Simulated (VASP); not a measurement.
Level of theory: PBE GGA, VASP's PBE PAW potentials (set 64) (plane waves; VASP).

Gaps are without spin-orbit coupling.

```
Item                                                 Result
---------------------------------------------  ------------
volume per atom                                8.75 Å³/atom
band gap (over mesh and band path)                  5.86 eV
smallest direct gap (over mesh and band path)       5.86 eV
```

### Question
Which relaxed crystal gives these values?
A. Al2O3, R-3c (167)
B. ZrO2, Fm-3m (225)
C. CdTe, F-43m (216)
D. Se, P3_121 (152)

### Answer
A, Al2O3, R-3c (167)
